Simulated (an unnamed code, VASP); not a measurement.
# SiTe2: VASP beside the unnamed code

Wanted: the spread between two codes on one cell, functional and k mesh. The cell is generated by rule, not measured, and may not be a known phase. The cell is taken from a series of runs on this material, whose earlier steps may have relaxed, scaled, displaced or heated it; both programs get it as it stands.

Method: plane waves, with VASP 6.6.1 beside it; r2SCAN, in the unnamed code.

The structure was built from a prototype and need not be the compound's stable phase.

## (1) Set-up

The structure is orthorhombic, space group Pmn2_1 (No. 31). Conventional cell: a = 4.022 Å, b = 6.484 Å, c = 6.484 Å, α = 90.00°, β = 90.00°, γ = 90.00°. Si has 6 Te at 2.69 to 2.83 Å nearest. Te has 3 Si at 2.69 to 2.83 Å nearest. Te has 3 Si at 2.71 to 2.73 Å nearest. Farther neighbours and most contacts between anions are not listed.

Structure file:

```cif
data_structure
_symmetry_space_group_name_H-M 'P 1'
_symmetry_Int_Tables_number 1
_cell_length_a 6.4836
_cell_length_b 6.4836
_cell_length_c 4.0219
_cell_angle_alpha 90.000
_cell_angle_beta 90.000
_cell_angle_gamma 90.000
_cell_volume 169.07
loop_
_atom_site_label
_atom_site_type_symbol
_atom_site_fract_x
_atom_site_fract_y
_atom_site_fract_z
_atom_site_occupancy
Si1 Si 0.98828 0.99614 0.00000 1
Si2 Si 0.48828 0.50386 0.50000 1
Te3 Te 0.30330 0.29823 0.00000 1
Te4 Te 0.69928 0.69422 0.00000 1
Te5 Te 0.80330 0.20177 0.50000 1
Te6 Te 0.19928 0.80578 0.50000 1
```

## (2) the unnamed code: single point, r2SCAN, pair 1

The unnamed code runs on its default PAW (the set named soft_2) files.

A single point takes one fixed geometry, so differences don't come from the geometry; what else differs is listed under the comparison.

File input.yaml:

```yaml
crystal:
  lattice:
    - [6.4836180842, 0.0, 0.0]
    - [0.0, 6.4836180842, 0.0]
    - [0.0, 0.0, 4.0218749053]
  atoms:
    - { symbol: Si, position: [-0.0117181111, -0.0038641432, 0.0] }
    - { symbol: Si, position: [0.4882818889, 0.5038641432, 0.5] }
    - { symbol: Te, position: [0.3032966592, 0.2982349032, 0.0] }
    - { symbol: Te, position: [0.6992825191, 0.6942207632, 0.0] }
    - { symbol: Te, position: [0.8032966592, 0.2017650968, 0.5] }
    - { symbol: Te, position: [0.1992825191, 0.8057792368, 0.5] }
kpoints:
  mp_grid: { grid: [6, 6, 12] }
hamiltonian:
  xc: r2scan
scf:
  occupations: { method: methfessel_paxton, width: 0.2 }
output:
  forces: true
  stress: true
  eigenvalues: true
```

Started as:

```
$ dft run input.yaml --threads 8 --pin off --max-ram 14336MiB --backend cpu --events-out ev --progress --plain --runs-dir out
```

Numbers of over 12 decimals in the logs are rounded to 6 here.

The log of the run:

```text
Engine: dft, aarch64-unknown-linux-gnu
Pseudopotentials: kind: paw
Pseudopotential: Si, paw, valence charge 4, recommended cutoff 500 eV (meta_gga), Si.paw
Pseudopotential: Te, paw, valence charge 16, recommended cutoff 500 eV (meta_gga), Te.paw
Functional definition: r2SCAN
  parameter k0 = 0.174
  parameter k1 = 0.065
  parameter a1 = 4.9479
  exchange = r2scan_x(k0 = k0, k1 = k1, a1 = a1)
  correlation = r2scan_c
Crystal: 6 atoms, lattice volume = 169.069 Å³
Basis set: ecut = 500 eV, 4307 PW (Γ), exchange–correlation on 192×192×120 points (64 copies of the dense FFT grid, shifted against one another)
Bands: 44, of which v1, the nominal top of the filled ones, is band 36 counted from 1 (35 counted from 0)
Symmetry: 4 space group operations
Space group: Pmn21 (ITA 31), of the structure as read, at distance tolerance 5.5e-5 Å
k-points: 112 of 432 (time reversal used)
Non-local potential: Si, projectors of the file, l = 0: 2, l = 1: 2, l = 2: 2
Non-local potential: Te, projectors of the file, l = 0: 2, l = 1: 2, l = 2: 2, l = 3: 2
PAW form: soft (Blöchl's): semilocal exchange-correlation on the pseudo side does not see the compensation charge
PAW frozen core: Si, regenerated for the run's functional (the file was generated under x = pbe(κ = 0.804, μ = 0.219515), c = pbe(β = 0.066725))
PAW frozen core: Te, regenerated for the run's functional (the file was generated under x = pbe(κ = 0.804, μ = 0.219515), c = pbe(β = 0.066725))
PAW one-centre angular grid: Si, 302 points (default); XC on 160 Gauss nodes
PAW one-centre angular grid: Te, 590 points (default); XC on 160 Gauss nodes
Initial density: superposition of atomic densities (neutral atoms: chi_scale 0, normalization atom), corrected by the library's trained network
Initial wavefunctions: pseudopotential atomic-orbital guess
Functional: x = r2scan, c = r2scan; τ floored in thin density (d = 2e-4 eV/Å³)
SCF iter   1: F=—  HF=-29255.775165 eV  |F-HF|=—  |Δ(HF+E_count)|=         —  Δρ=5.04e-3  dr2=8.25e-2  dr2_τ=8.13e-3  ethr=1.77e-3  ⟨swp⟩=7.3  Hψ=20813  notcnv=0
preconditioner: auto → Kerker (q_TF=auto, 2.366 Å⁻¹)  [metal: Δε(μ)=0.016 eV  Ē_g=8.741 eV  σ=0.200 eV  W_gap=0.07  n_scr=38 (ndim 8)  ℏωp=16.2 eV  f_vac=0.001  D(μ)=3.40/eV (n_scr^D=18)]
SCF iter   2: F=—  HF=-29255.813313 eV  |F-HF|=—  |Δ(HF+E_count)|=   3.81e-2  S|Δr|=    0.00e0  Δρ=3.06e-3  dr2=2.73e-2  dr2_τ=1.04e-4  ethr=1.15e-4  ⟨swp⟩=2.0  Hψ=7022  notcnv=0  defer=1
SCF iter   3: F=—  HF=-29255.808764 eV  |F-HF|=—  |Δ(HF+E_count)|=   4.55e-3  S|Δr|=    0.00e0  Δρ=5.44e-4  dr2=5.02e-4  dr2_τ=1.26e-5  ethr=3.79e-5  ⟨swp⟩=2.0  Hψ=5954  notcnv=0  defer=1
SCF iter   4: F=—  HF=-29255.808832 eV  |F-HF|=—  |Δ(HF+E_count)|=   6.73e-5  S|Δr|=    0.00e0  Δρ=2.36e-4  dr2=1.68e-4  dr2_τ=9.55e-7  ethr=6.98e-7  ⟨swp⟩=3.0  Hψ=9901  notcnv=0  defer=1
SCF iter   5: F=—  HF=-29255.808845 eV  |F-HF|=—  |Δ(HF+E_count)|=   1.31e-5  S|Δr|=    0.00e0  Δρ=8.64e-5  dr2=3.58e-5  dr2_τ=2.09e-7  ethr=2.33e-7  ⟨swp⟩=2.2  Hψ=5840  notcnv=0  defer=1
SCF iter   6: F=—  HF=-29255.808873 eV  |F-HF|=—  |Δ(HF+E_count)|=   2.81e-5  S|Δr|=    0.00e0  Δρ=3.03e-5  dr2=3.53e-6  dr2_τ=1.71e-8  ethr=4.97e-8  ⟨swp⟩=2.0  Hψ=6379  notcnv=0  defer=1
SCF iter   7: F=—  HF=-29255.808874 eV  |F-HF|=—  |Δ(HF+E_count)|=   6.54e-7  S|Δr|=    0.00e0  Δρ=9.53e-6  dr2=1.80e-7  dr2_τ=2.81e-9  ethr=4.90e-9  ⟨swp⟩=2.0  Hψ=6468  notcnv=0  defer=1
SCF iter   8: F=-29255.808874 eV  HF=-29255.808874 eV  |F-HF|=6.50e-9  |Δ(HF+E_count)|=   3.13e-8  S|Δr|=    0.00e0  Δρ=3.05e-6  dr2=1.92e-8  dr2_τ=4.49e-10  ethr=1.39e-10  ⟨swp⟩=11.4  Hψ=21426  notcnv=0
SCF 1 converged in 8 iterations: F = -29255.808874 eV  dr2 = 1.92e-8
  greatest PAW one-centre occupation: 0.997 electrons in one spin orbital (limit 2), on the Te atom at site 2 (counted from 0), in its partial waves of l = 2
SCF converged after 8 iterations
Stability not checked: this state was not tested for a lower state beside it, because cold or Methfessel-Paxton smearing, or corrected tetrahedra, fill the levels in a way that the test cannot read (fill_not_monotonic; see scf.lower_state_search)
Free energy (F): -29255.808874 eV
Harris-Foulkes:  -29255.808874 eV  (|F-HF|=6.50e-9)
Internal energy: -29255.808751 eV  (E = F + TS)
E sigma→0 (E₀):  -29255.808843 eV
Entropy (-TS):   -0.000122 eV (-0.020 meV/atom)
Fermi energy:    8.347278 eV
Step filling:    the computed levels leave a gap of 0.0144 eV = 0.1 smearing widths at the electron count; against every level under it full and every level over it empty, smearing changes F+E_penalty+E_count by +0.658 meV and its σ→0 estimate by +0.689 meV
--- Per-component energies (eV) ---
  E_band       = -1083.790957
  E_kinetic    = 801.050277
  E_local      = -5257.895633  (includes V_loc(G=0)·N_el)
  E_nonlocal   = -1193.870196
  E_hartree    = 3325.624029
  E_xc         = -562.354520
  E_vxc        = -544.860134  (∫ρ·V_xc dr)
  E_paw        = -19784.259236  (= ΣΔE_a)
  E_vpaw       = -1570.808783  (= ΣTr[D̂ρ^β])
  E_aug_tail   = -0.000147  (compensation charges beyond the density's cutoff)
  E_vtau       = 31.345854  (kinetic-family band-sum trace: ∫τ·v_τ [+ j·A + Jᵃ·Aᵃ] dr)
  E_ewald      = -6585.089882
  E_core_change = 0.986556  (= ΣΔE_core)
  E_smearing   = -0.000122  (= −TS)
  E_closure    = 0.000000  (closes the sum)
  Σ components = -29255.808874   (vs F -29255.808874, Δ=0.00e0)
--- Forces (eV/Å), atoms counted from 1 ---
  atom   1  Si    -0.03258975    -0.00732382     0.00000000
  atom   2  Si    -0.03258975     0.00732382     0.00000000
  atom   3  Te     0.03507589    -0.03425973     0.00000000
  atom   4  Te    -0.00249994    -0.07182548     0.00000000
  atom   5  Te     0.03507589     0.03425973     0.00000000
  atom   6  Te    -0.00249994     0.07182548     0.00000000
  max |Σ_I F_I| component: 2.76e-5 eV/Å
--- Stress (GPa, compression-positive) ---
        0.070271       0.000000       0.000000
        0.000000       0.116242       0.000000
        0.000000       0.000000      -0.029501
  P = ⅓ Tr σ = 0.0523 GPa (0.523 kbar)
--- Band table (eV; the first three rows and the last of 112) ---
  k-point 0: bands = [... 32 lower, 7.3515, 7.3574, 8.4097, 8.4383, 8.8321, 9.2729, 10.4582, 10.4668, ... 4 higher]
  k-point 1: bands = [... 32 lower, 6.8325, 7.7289, 8.4789, 8.5017, 9.1697, 9.2398, 10.7699, 10.7870, ... 4 higher]
  k-point 2: bands = [... 32 lower, 5.9233, 8.3064, 8.3088, 8.4408, 8.8560, 10.1892, 11.0927, 11.3868, ... 4 higher]
  k-point 111: bands = [... 32 lower, 7.1863, 7.1863, 7.6227, 7.6227, 8.2191, 8.2191, 11.8301, 11.8301, ... 4 higher]
```

Run time: 30 s. Hardware: 8 threads of Arm Neoverse N1, shared host; peak memory 1.3 GiB.

The run ends at a pressure of 0.05 GPa, with forces up to 0.072 eV/Å.

## (3) VASP: single point, r2SCAN, pair 1

The same cell, functional, mesh and smearing now go to VASP, with its own data sets.

Lines of VASP's logs that name or quote its potential files are left out.

File INCAR:

```
SYSTEM = SiTe2
PREC = Accurate
ENCUT = 550
EDIFF = 1E-06
NELM = 120
ISMEAR = 1
SIGMA = 0.2
LREAL = .FALSE.
ALGO = Normal
METAGGA = R2SCAN
LASPH = .TRUE.
NBANDS = 22
LORBIT = 11
LWAVE = .FALSE.
LCHARG = .FALSE.
ISIF = 2
GGA_COMPAT = .FALSE.
LMIXTAU = .TRUE.
KPAR = 2
```

File POSCAR:

```
SiTe2
1.0
    6.4836180842      0.0000000000      0.0000000000
    0.0000000000      6.4836180842      0.0000000000
    0.0000000000      0.0000000000      4.0218749053
Si Te
2 4
Direct
    0.9882818889      0.9961358568      0.0000000000
    0.4882818889      0.5038641432      0.5000000000
    0.3032966592      0.2982349032      0.0000000000
    0.6992825191      0.6942207632      0.0000000000
    0.8032966592      0.2017650968      0.5000000000
    0.1992825191      0.8057792368      0.5000000000
```

File KPOINTS:

```
Automatic mesh
0
Gamma
6 6 12
0 0 0
```

PAW data sets: Si and Te (PBE family, release 64).

Started as:

```
$ mpirun -np 2 vasp_std
```

The log of the run:

```text
[banner, memory and clock lines left out]
running    2 mpi-ranks, on    1 nodes
 distrk:  each k-point on    1 cores,    2 groups
 distr:  one band on    1 cores,    1 groups

 POSCAR found type information on POSCAR SiTe
 POSCAR found :  2 types and       6 ions
|                                                                             |
|               ----> ADVICE to this user running VASP <----                  |
|                                                                             |
|     You enforced a specific xc type in the INCAR file but a different       |
|     [... a line on the potential file left out ...]
|     I HOPE YOU KNOW WHAT YOU ARE DOING!                                     |
|                                                                             |

 LDA part: xc-table for (None), standard interpolation
 POSCAR, INCAR and KPOINTS ok, starting setup
 FFT: planning ... GRIDC
 FFT: planning ... GRID_SOFT
 FFT: planning ... GRID
 WAVECAR not read
 entering main loop
       N       E                     dE             d eps       ncg     rms          rms(c)
DAV:   1     0.423828574204E+02    0.42383E+02   -0.12589E+04  4928   0.126E+03
DAV:   2    -0.111789694982E+03   -0.15417E+03   -0.14754E+03  6416   0.181E+02
DAV:   3    -0.122389859662E+03   -0.10600E+02   -0.10210E+02  6146   0.490E+01
DAV:   4    -0.122625349595E+03   -0.23549E+00   -0.23469E+00  6056   0.851E+00
DAV:   5    -0.122632546606E+03   -0.71970E-02   -0.71953E-02  6678   0.153E+00    0.110E+01
DAV:   6    -0.119015675550E+03    0.36169E+01   -0.31513E-01  5468   0.448E+00    0.786E+00
DAV:   7    -0.115499513395E+03    0.35162E+01   -0.19648E+00  5858   0.719E+00    0.415E+00
DAV:   8    -0.117102413454E+03   -0.16029E+01   -0.41031E-01  5426   0.435E+00    0.841E-01
DAV:   9    -0.117478478310E+03   -0.37606E+00   -0.13183E-01  5828   0.246E+00    0.707E-01
DAV:  10    -0.117570883994E+03   -0.92406E-01   -0.82113E-02  5270   0.241E+00    0.253E-01
DAV:  11    -0.117573564624E+03   -0.26806E-02   -0.86513E-03  5396   0.682E-01    0.245E-01
DAV:  12    -0.117572245297E+03    0.13193E-02   -0.36758E-03  5768   0.458E-01    0.182E-01
DAV:  13    -0.117574134662E+03   -0.18894E-02   -0.44231E-04  5894   0.163E-01    0.109E-01
DAV:  14    -0.117577307243E+03   -0.31726E-02   -0.14436E-03  5234   0.309E-01    0.517E-02
DAV:  15    -0.117577339508E+03   -0.32265E-04   -0.56931E-05  6242   0.469E-02    0.393E-02
DAV:  16    -0.117577382733E+03   -0.43224E-04   -0.27020E-05  5294   0.438E-02    0.178E-02
DAV:  17    -0.117577402506E+03   -0.19773E-04   -0.87186E-06  5816   0.241E-02    0.162E-02
DAV:  18    -0.117577421134E+03   -0.18628E-04   -0.72735E-06  5222   0.256E-02    0.968E-03
DAV:  19    -0.117577422577E+03   -0.14421E-05   -0.78345E-07  2890   0.807E-03    0.579E-03
DAV:  20    -0.117577422625E+03   -0.48641E-07   -0.12600E-07  2722   0.267E-03
   1 F= -.11757742E+03 E0= -.11757739E+03  d E =-.961243E-04
```

OUTCAR, selected parts (step 3):

```text
ion  position               nearest neighbor table
   1  0.988  0.996  0.000-   5 2.69   5 2.69   4 2.71   6 2.73   6 2.73   3 2.83
   2  0.488  0.504  0.500-   3 2.69   3 2.69   6 2.71   4 2.73   4 2.73   5 2.83
   3  0.303  0.298  0.000-   2 2.69   2 2.69   1 2.83   4 3.63
   4  0.699  0.694  0.000-   1 2.71   2 2.73   2 2.73   3 3.63
   5  0.803  0.202  0.500-   1 2.69   1 2.69   2 2.83   6 3.63
   6  0.199  0.806  0.500-   2 2.71   1 2.73   1 2.73   5 3.63

  LATTYP: Found a simple tetragonal cell.
 ALAT       =     6.4836180842
 C/A-ratio  =     0.6203133579

 Subroutine GETGRP returns: Found  4 space group operations
 (whereof  2 operations were pure point group operations)

The static configuration has the point symmetry C_1h.
 The point group associated with its full space group is C_2v.

 Found    112 irreducible k-points:

   k-points           NKPTS =    112   k-points in BZ     NKDIM =    112   number of bands    NBANDS=     22

   dimension x,y,z NGX =    50 NGY =   50 NGZ =   32
   dimension x,y,z NGXF=   100 NGYF=  100 NGZF=   64

   ENCUT  =  550.0 eV  40.42 Ry    6.36 a.u.  12.40 12.40  7.69*2*pi/ulx,y,z

   NELECT =      32.0000    total number of electrons

 k-points in reciprocal lattice and weights: Automatic mesh
   0.00000000  0.00000000  0.00000000       0.002
   0.16666667  0.00000000  0.00000000       0.005
   0.00000000  0.16666667  0.00000000       0.005
   0.33333333  0.00000000  0.00000000       0.005
   0.00000000  0.33333333  0.00000000       0.005
   0.50000000  0.00000000  0.00000000       0.002
   0.00000000  0.50000000  0.00000000       0.002
   0.16666667  0.16666667  0.00000000       0.009
   0.33333333  0.16666667  0.00000000       0.009
[...]
-0.33333333  0.50000000  0.50000000       0.005
   0.50000000  0.50000000  0.50000000       0.002

 average (electrostatic) potential at core
       1 -87.5276       2 -87.5276       3 -93.3278       4 -93.3283       5 -93.3278
       6 -93.3283

 E-fermi :   5.9976

 k-point     1 :       0.0000    0.0000    0.0000
  band No.  band energies     occupation
    ...
     10       2.0916      2.00000
     11       3.8875      2.00000
     12       4.5188      2.00000
     13       5.0013      2.00000
     14       5.0075      2.00000
     15       6.0616      0.48813
     16       6.0901      0.30226
     17       6.4788     -0.00349
     18       6.9264     -0.00000
     19       8.1047     -0.00000
    ...

 k-point     2 :       0.1667    0.0000    0.0000
  band No.  band energies     occupation
    ...
     11       3.6472      2.00000
     12       4.2622      2.00000
     13       5.0483      2.00000
     14       5.1506      2.00000
     15       5.8310      1.99610
     16       6.0610      0.49222
     17       6.5046     -0.00198
     18       6.6604     -0.00003
     19       8.0760     -0.00000
     20       8.3447     -0.00000
    ...

 k-point     3 :       0.0000    0.1667    0.0000
  band No.  band energies     occupation
    ...
     11       3.6482      2.00000
     12       4.2630      2.00000
     13       5.0315      2.00000
     14       5.1662      2.00000
     15       5.8060      2.04034
     16       6.0839      0.33970
     17       6.4828     -0.00320
     18       6.6797     -0.00002
     19       8.0593     -0.00000
     20       8.3638     -0.00000
    ...

  Total        0.0997267      0.1497849      0.0113515      0.0000000      0.0000000      0.0000000
  in kB        0.9450579      1.4194339      0.1075720      0.0000000      0.0000000      0.0000000
  external PRESSURE =       0.8240213 kB  Pullay stress =       0.0000000 kB

  energy-cutoff  :      550.00
  volume of cell :      169.07
      direct lattice vectors                 reciprocal lattice vectors
     6.483618084  0.000000000  0.000000000     0.154234871  0.000000000  0.000000000
     0.000000000  6.483618084  0.000000000     0.000000000  0.154234871  0.000000000
     0.000000000  0.000000000  4.021874905     0.000000000  0.000000000  0.248640254

 POSITION                                       TOTAL-FORCE (eV/Angst)
 -----------------------------------------------------------------------------------
      6.40764      6.45856      0.00000        -0.028106     -0.006725      0.000000
      3.16583      3.26686      2.01094        -0.028106      0.006725      0.000000
      1.96646      1.93364      0.00000         0.029244     -0.039947      0.000000
      4.53388      4.50106      0.00000        -0.001138     -0.070175      0.000000
      5.20827      1.30817      2.01094         0.029244      0.039947      0.000000
      1.29207      5.22436      2.01094        -0.001138      0.070175      0.000000
 -----------------------------------------------------------------------------------
    total drift:                               -0.000049      0.000000     -0.000000

  FREE ENERGIE OF THE ION-ELECTRON SYSTEM (eV)
  ---------------------------------------------------
  free  energy   TOTEN  =      -117.5774226252 eV

  energy  without entropy=     -117.5773265008  energy(sigma->0) =     -117.57739058

 total charge
# of ion       s       p       d       tot
------------------------------------------
    1        0.788   0.699   0.000   1.487
    2        0.788   0.699   0.000   1.487
    3        1.399   1.958   0.041   3.398
    4        1.397   1.967   0.041   3.405
    5        1.399   1.958   0.041   3.398
    6        1.397   1.967   0.041   3.405
--------------------------------------------------
tot          7.168   9.248   0.164  16.580

[... 3 further parts left out ...]
```

The run ends at a pressure of 0.08 GPa, with forces up to 0.070 eV/Å.

## (4) Side by side

Known differences besides the potentials themselves: VASP keeps PBE cores, the unnamed code makes them for the functional; the data sets hold 72 valence electrons in the unnamed code (on its default PAW (the set named soft_2) files) and 32 in VASP; the cutoff is 500 eV in the unnamed code and 550 eV in VASP. Total energies have different zeros and are not compared.

The two programs side by side:

| quantity | unnamed code | VASP | difference |
| --- | --- | --- | --- |
| pressure (GPa) | 0.05 | 0.08 | -0.03 |

Forces (eV/Å; atoms numbered as in POSCAR):

| atom | unnamed code x, y, z | VASP x, y, z |
| --- | --- | --- |
| Si1 | -0.033, -0.007, 0.000 | -0.028, -0.007, 0.000 |
| Si2 | -0.033, 0.007, 0.000 | -0.028, 0.007, 0.000 |
| Te3 | 0.035, -0.034, 0.000 | 0.029, -0.040, 0.000 |
| Te4 | -0.002, -0.072, 0.000 | -0.001, -0.070, 0.000 |
| Te5 | 0.035, 0.034, 0.000 | 0.029, 0.040, 0.000 |
| Te6 | -0.002, 0.072, 0.000 | -0.001, 0.070, 0.000 |

The forces differ by 3.2 meV/Å r.m.s., which is 10.6 % of the r.m.s. force of 0.030 eV/Å (both taken over all components).

(Part 1 of 2 ends here.)

[Lines on the potential files, build, host, timing and source positions are cut from VASP's logs without a mark.]

[Logs are printed without paths, hosts, clocks, repeated set-up lines and the standing remarks that a program may print on its own settings, such as how far it seeks lower states.]

[Hosts, paths, dates, database ids (printed as entryN), source tags and the programs' standing remarks are cut or masked in the printed files.]

[VASP runs that did not converge can be left out without a line of their own.]
